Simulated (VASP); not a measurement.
# AlRh in VASP: notebook

One slab, AlRh, is run at these levels: PBEsol; tasks: work function.

Program: VASP 6.6.1. These are calculated values, not measurements. Logs are shortened: lines on timing, memory, paths and dates and some standing lists are left out, and cuts for length are marked.

## 1. Starting point

The cell holds a slab with vacuum, 8 atoms: a = 2.972 Å, b = 4.203 Å, c = 20.304 Å, α = 90.00°, β = 90.00°, γ = 90.00°.

The cell was built by a generator and needn't be a form met in nature.

## 2. Work function, PBEsol

Contents of INCAR:

```
SYSTEM = AlRh
  PREC = Accurate
  ENCUT = 520
  EDIFF = 1E-6
  ISMEAR = 1
  SIGMA = 0.1
  LREAL = .False.
  LASPH = .True.
  NELM = 80
  ALGO = Normal
  ISIF = 2
  LWAVE = .False.
  LCHARG = .True.
  LDIPOL = .True.
  IDIPOL = 3
  DIPOL = 0.5 0.5 0.500
  GGA = PS
  LVHAR = .True.
  LVACPOTAV = .True.
  KPAR = 2
```

Contents of KPOINTS:

```
regular mesh
0
Gamma
  13 9 1
  0 0 0
```

Contents of POSCAR:

```
AlRh                                    
1.0
    2.9717100000      0.0000000000      0.0000000000
    0.0000000000      4.2026325400      0.0000000000
    0.0000000000      0.0000000000     20.3039406300
  Rh              Al            
     4     4
Direct
     0.0000000000000000    0.0000000000000000    0.3489390698593228
     0.0000000000000000    0.5000000000000000    0.4499289085551659
     0.0000000000000000    0.0000000000000000    0.5500710914448341
     0.0000000000000000    0.5000000000000000    0.6510609301406772
     0.5000000000000000    0.5000000000000000    0.3423424632167550
     0.5000000000000000    0.0000000000000000    0.4474261394145642
     0.5000000000000000    0.5000000000000000    0.5525738605854359
     0.5000000000000000    0.0000000000000000    0.6576575367832450
```

Potentials or basis: VASP PAW PBE potentials, release 64 (Rh_pv, Al).

The run is started by

```
$ cat potpaw_PBE.64/Rh_pv/POTCAR potpaw_PBE.64/Al/POTCAR > POTCAR
$ mpirun -np 2 vasp_std > vasp.out
```

OUTCAR:

```text
SYSTEM = AlRh
   PREC = Accurate
   ENCUT = 520
   EDIFF = 1E-6
   ISMEAR = 1
   LREAL = .False.
   LASPH = .True.
   NELM = 80
   ISIF = 2
   GGA = PS

 ion  position               nearest neighbor table
   1  0.000  0.000  0.349-   6 2.49   6 2.49   5 2.58   5 2.58   5 2.58   5 2.58   2 2.94   2 2.94

   2  0.000  0.500  0.450-   7 2.56   7 2.56   6 2.57   6 2.57   6 2.57   6 2.57   5 2.64   5 2.64
                             3 2.92   3 2.92   1 2.94   1 2.94
   3  0.000  0.000  0.550-   6 2.56   6 2.56   7 2.57   7 2.57   7 2.57   7 2.57   8 2.64   8 2.64
                             2 2.92   2 2.92   4 2.94   4 2.94
   4  0.000  0.500  0.651-   7 2.49   7 2.49   8 2.58   8 2.58   8 2.58   8 2.58   3 2.94   3 2.94

   5  0.500  0.500  0.342-   1 2.58   1 2.58   1 2.58   1 2.58   2 2.64   2 2.64   6 2.99   6 2.99

   6  0.500  0.000  0.447-   1 2.49   1 2.49   3 2.56   3 2.56   2 2.57   2 2.57   2 2.57   2 2.57
                             5 2.99   5 2.99   7 3.00   7 3.00
   7  0.500  0.500  0.553-   4 2.49   4 2.49   2 2.56   2 2.56   3 2.57   3 2.57   3 2.57   3 2.57
                             8 2.99   8 2.99   6 3.00   6 3.00
   8  0.500  0.000  0.658-   4 2.58   4 2.58   4 2.58   4 2.58   3 2.64   3 2.64   7 2.99   7 2.99

  LATTYP: Found a simple orthorhombic cell.
 ALAT       =     2.9717100000
 B/A-ratio  =     1.4142135471
 C/A-ratio  =     6.8324098347

  Lattice vectors:

 A1 = (   2.9717100000,   0.0000000000,   0.0000000000)
 A2 = (   0.0000000000,   4.2026325400,   0.0000000000)
 A3 = (   0.0000000000,   0.0000000000,  20.3039406300)

Analysis of symmetry for initial positions (statically):
=====================================================================
 Subroutine PRICEL returns:
 Original cell was already a primitive cell.

 Routine SETGRP: Setting up the symmetry group for a
 simple orthorhombic supercell.

 Subroutine GETGRP returns: Found  8 space group operations
 (whereof  4 operations were pure point group operations)
 out of a pool of  8 trial point group operations.

The static configuration has the point symmetry C_2v.
 The point group associated with its full space group is D_2h.

Analysis of symmetry for dynamics (positions and initial velocities):
=====================================================================
 Subroutine PRICEL returns:
 Original cell was already a primitive cell.

 Routine SETGRP: Setting up the symmetry group for a
 simple orthorhombic supercell.

 Subroutine GETGRP returns: Found  8 space group operations
 (whereof  4 operations were pure point group operations)
 out of a pool of  8 trial point group operations.

The dynamic configuration has the point symmetry C_2v.
 The point group associated with its full space group is D_2h.

 Subroutine INISYM returns: Found  8 space group operations
 (whereof  4 operations are pure point group operations),
 and found     1 'primitive' translations

----------------------------------------------------------------------------------------

                                     Primitive cell

  volume of cell :     253.5760

  direct lattice vectors                    reciprocal lattice vectors
     2.971710000  0.000000000  0.000000000     0.336506590  0.000000000  0.000000000
     0.000000000  4.202632540  0.000000000     0.000000000  0.237946095  0.000000000
     0.000000000  0.000000000 20.303940630     0.000000000  0.000000000  0.049251523

  length of vectors
     2.971710000  4.202632540 20.303940630     0.336506590  0.237946095  0.049251523

  position of ions in fractional coordinates (direct lattice)
     0.000000000  0.000000000  0.348939070
     0.000000000  0.500000000  0.449928909
     0.000000000  0.000000000  0.550071091
     0.000000000  0.500000000  0.651060930
     0.500000000  0.500000000  0.342342463
     0.500000000  0.000000000  0.447426139
     0.500000000  0.500000000  0.552573861
     0.500000000  0.000000000  0.657657537

  ion indices of the primitive-cell ions
   primitive index   ion index
                 1           1
                 2           2
                 3           3
                 4           4
                 5           5
                 6           6
                 7           7
                 8           8

----------------------------------------------------------------------------------------

 KPOINTS: regular mesh

Automatic generation of k-mesh.
 Grid dimensions read from file:
 generate k-points for:   13    9    1

 Generating k-lattice:

  Cartesian coordinates                     Fractional coordinates (reciprocal lattice)
     0.025885122  0.000000000  0.000000000     0.076923077  0.000000000  0.000000000
     0.000000000  0.026438455  0.000000000     0.000000000  0.111111111  0.000000000
     0.000000000  0.000000000  0.049251523     0.000000000  0.000000000  1.000000000

  Length of vectors
     0.025885122  0.026438455  0.049251523

  Shift w.r.t. Gamma in fractional coordinates (k-lattice)
     0.000000000  0.000000000  0.000000000

 Subroutine IBZKPT returns following result:
 ===========================================

 Found     35 irreducible k-points:

 Following reciprocal coordinates:
            Coordinates               Weight
  0.000000  0.000000  0.000000      1.000000
  0.076923  0.000000  0.000000      2.000000
  0.153846  0.000000  0.000000      2.000000
  0.230769  0.000000  0.000000      2.000000
  0.307692  0.000000  0.000000      2.000000
  0.384615  0.000000  0.000000      2.000000
[... 16 lines left out ...]
  0.076923  0.333333  0.000000      4.000000
  0.153846  0.333333  0.000000      4.000000
 [... further k-points ...]
   k-points           NKPTS =     35   k-points in BZ     NKDIM =     35   number of bands    NBANDS=     43
   number of dos      NEDOS =    301   number of ions     NIONS =      8
   total plane-waves  NPLWV = 122880
   dimension x,y,z NGX =    24 NGY =   32 NGZ =  160
   dimension x,y,z NGXF=    48 NGYF=   64 NGZF=  320
   ions per type =               4   4
   NGX,Y,Z   is equivalent  to a cutoff of  13.43, 12.66, 13.10 a.u.
   NGXF,Y,Z  is equivalent  to a cutoff of  26.85, 25.32, 26.20 a.u.
 SYSTEM =  AlRh
   PREC   = accura    normal or accurate (medium, high low for compatibility)
   ISTART =      0    job   : 0-new  1-cont  2-samecut
   ICHARG =      2    charge: 1-file 2-atom 10-const
   ISPIN  =      1    spin polarized calculation?
   LNONCOLLINEAR =      F non collinear calculations
   LSORBIT =      F    spin-orbit coupling
   LASPH  =      T    aspherical Exc in radial PAW
   ENCUT  =  520.0 eV  38.22 Ry    6.18 a.u.   5.53  7.81 37.75*2*pi/ulx,y,z
   NELM   =     80;   NELMIN=  2; NELMDL= -5     # of ELM steps
   EDIFF  = 0.1E-05   stopping-criterion for ELM
   LREAL  =      F    real-space projection
   EDIFFG = 0.1E-04   stopping-criterion for IOM
   NSW    =      0    number of steps for IOM
   IBRION =     -1    ionic relax: 0-MD 1-quasi-New 2-CG
   NFREE  =      0    steps in history (QN), initial steepest desc. (CG)
   ISIF   =      2    stress and relaxation
   ISYM   =      2    0-nonsym 1-usesym 2-fastsym
   POTIM  = 0.5000    time-step for ionic-motion
   TEBEG  =    0.0;   TEEND  =   0.0 temperature during run
   PSTRESS=    0.0 pullay stress
   NELECT =      72.0000    total number of electrons
   NUPDOWN=      -1.0000    fix difference up-down
   EMIN   =  10.00;   EMAX   =-10.00  energy-range for DOS
   EFERMI =   0.00;   METHOD = LEGACY
   ISMEAR =     1;   SIGMA  =   0.10  broadening in eV -4-tet -1-fermi 0-gaus
   EFERMI_NEDOS =   21; number of points for ismear=-14 and -15
   IALGO  =     38    algorithm
   IMIX   =      4    mixing-type and parameters
     AMIX     =   0.40;   BMIX     =  1.00
     AMIX_MAG =   1.60;   BMIX_MAG =  1.00
  volume/ion in A,a.u.               =      31.70       213.90
  Fermi-wavevector in a.u.,A,eV,Ry     =   1.076010  2.033364 15.752789  1.157797
  Thomas-Fermi vector in A             =   2.211882
   LORBIT       =      0    0 simple, 1 ext, 2 COOP (PROOUT), +10 PAW based schemes
   GGA     = PS    functional components
   LHFCALC =     F    Hartree Fock is set to
   AEXX    =    0.0000 exact exchange contribution
   IVDW    =     0    specifies the selected vdW correction
   LEPSILON=     F    determine dielectric tensor
   LRPA    =     F    only Hartree local field effects (RPA)
 non-spin polarized calculation
 Methfessel and Paxton  Order N= 1 SIGMA  =   0.10
  energy-cutoff  :      520.00
  volume of cell :      253.58
 maximum number of plane-waves:      6887
 NGX is ok and might be reduce to    24
   NGX = 11   NGY = 15   NGZ = 75

 dipolmoment           0.000000      0.000000      0.000000 electrons x Angstroem

 number of electron      71.9999983 magnetization

 dipolmoment           0.000000      0.000000     -0.000000 electrons x Angstroem

 Free energy of the ion-electron system (eV)
  ---------------------------------------------------
  ext. energy  EPLUGINS =         0.00000000
  ---------------------------------------------------
  free energy    TOTEN  =       -54.36890691 eV

  energy without entropy =      -54.36714963  energy(sigma->0) =      -54.36832115

 E-fermi :   1.7406     XC(G=0):  -6.2693

 val. band max:        1.7375460900   @ k =   0.0769   0.3333   0.0000
 cond. band min:       1.7620354226   @ k =   0.0769   0.3333   0.0000
 fundamental gap:      0.0244893326
 Fermi energy:         1.7405944217

 k-point     1 :       0.0000    0.0000    0.0000
  band No.  band energies     occupation
      1     -44.4806      2.00000
      2     -44.4589      2.00000
      3     -44.3986      2.00000
      4     -44.3832      2.00000
      5     -44.3478      2.00000
      6     -44.3322      2.00000
[... 35 lines left out ...]
     42       6.1748      0.00000
     43       6.5263      0.00000

 k-point     2 :       0.0769    0.0000    0.0000
  band No.  band energies     occupation
      1     -44.4797      2.00000
      2     -44.4580      2.00000
      3     -44.3978      2.00000
      4     -44.3824      2.00000
      5     -44.3565      2.00000
      6     -44.3406      2.00000
[... 35 lines left out ...]
     42       6.2775      0.00000
     43       6.5495      0.00000

 k-point     3 :       0.1538    0.0000    0.0000
  band No.  band energies     occupation
      1     -44.4773      2.00000
      2     -44.4555      2.00000
      3     -44.3956      2.00000
      4     -44.3805      2.00000
      5     -44.3802      2.00000
      6     -44.3638      2.00000
[... 35 lines left out ...]
     42       6.2365      0.00000
     43       6.5902      0.00000

 k-point     4 :       0.2308    0.0000    0.0000
  band No.  band energies     occupation
      1     -44.4738      2.00000
      2     -44.4520      2.00000
      3     -44.4143      2.00000
      4     -44.3966      2.00000
      5     -44.3926      2.00000
      6     -44.3769      2.00000
[... 863 lines left out ...]
     42       5.8864      0.00000
     43       6.8451      0.00000

 k-point    23 :       0.0769    0.3333    0.0000
  band No.  band energies     occupation
      1     -44.4835      2.00000
      2     -44.4746      2.00000
      3     -44.3871      2.00000
      4     -44.3821      2.00000
      5     -44.3524      2.00000
      6     -44.3444      2.00000
[... 35 lines left out ...]
     42       6.0235      0.00000
     43       6.9284      0.00000

 k-point    24 :       0.1538    0.3333    0.0000
  band No.  band energies     occupation
      1     -44.4809      2.00000
      2     -44.4720      2.00000
      3     -44.3849      2.00000
      4     -44.3799      2.00000
      5     -44.3761      2.00000
      6     -44.3678      2.00000
[... 35 lines left out ...]
     42       6.3709      0.00000
     43       7.1684      0.00000

 [... further k-points ...]

------------------------ aborting loop because EDIFF is reached ----------------------------------------

  FORCE on cell =-STRESS in cart. coord.  units (eV):
  Direction    XX          YY          ZZ          XY          YZ          ZX
  --------------------------------------------------------------------------------------
  -------------------------------------------------------------------------------------
  Total       -5.5861234     -4.3396057     -0.0248887      0.0000000      0.0000000      0.0000000
  in kB      -35.2949791    -27.4190672     -0.1572549      0.0000000      0.0000000      0.0000000
  external PRESSURE =     -20.9571004 kB  Pullay stress =       0.0000000 kB

 VOLUME and BASIS-vectors are now :
 -----------------------------------------------------------------------------
  energy-cutoff  :      520.00
  volume of cell :      253.58
      direct lattice vectors                 reciprocal lattice vectors
     2.971710000  0.000000000  0.000000000     0.336506590  0.000000000  0.000000000
     0.000000000  4.202632540  0.000000000     0.000000000  0.237946095  0.000000000
     0.000000000  0.000000000 20.303940630     0.000000000  0.000000000  0.049251523

 POSITION                                       TOTAL-FORCE (eV/Angst)
 -----------------------------------------------------------------------------------
      0.00000      0.00000      7.08484         0.000000      0.000000     -0.008381
      0.00000      2.10132      9.13533         0.000000      0.000000     -0.004372
      0.00000      0.00000     11.16861         0.000000      0.000000      0.004372
      0.00000      2.10132     13.21910         0.000000      0.000000      0.008381
      1.48585      2.10132      6.95090         0.000000      0.000000      0.003819
      1.48585      0.00000      9.08451         0.000000      0.000000      0.009211
      1.48585      2.10132     11.21943         0.000000      0.000000     -0.009211
      1.48585      0.00000     13.35304         0.000000      0.000000     -0.003819
 -----------------------------------------------------------------------------------
    total drift:                               -0.000000      0.000000      0.000000

  FREE ENERGIE OF THE ION-ELECTRON SYSTEM (eV)
  ---------------------------------------------------
  free  energy   TOTEN  =       -54.3689069111 eV

  energy  without entropy=      -54.3671496289  energy(sigma->0) =      -54.36832115

 vacuum level on the upper side and lower side of the slab         6.662         6.662
```

Run time: 3.3 min. Hardware: 2 MPI ranks of AMD EPYC 9R14 (Zen 4), shared host; peak memory 0.5 GiB.

Results:

* Free energy: -54.3689 eV
* Largest force: 0.009 eV/Å
* Band gap on the k mesh: none (metal or under the smearing width)
* Work function of the upper face: 4.92 eV
* Work function of the lower face: 4.92 eV

Forces on the atoms (eV/Å):
```
Rh   0.000  0.000 -0.008
Rh   0.000  0.000 -0.004
Rh   0.000  0.000  0.004
Rh   0.000  0.000  0.008
Al   0.000  0.000  0.004
Al   0.000  0.000  0.009
Al   0.000  0.000 -0.009
Al   0.000  0.000 -0.004
```

Levels at points of the mesh, in eV from the Fermi level:
```csv
k point,band 33,band 34,band 35,band 36,band 37,band 38,band 39,band 40
"(0.00, 0.00, 0.00)",-1.12,-1.04,-0.92,-0.90,-0.79,-0.41,1.59,3.33
```

Caveat: the PAW data sets were made with another functional, which shifts forces and pressure a little.

[end of part 1 of 2]
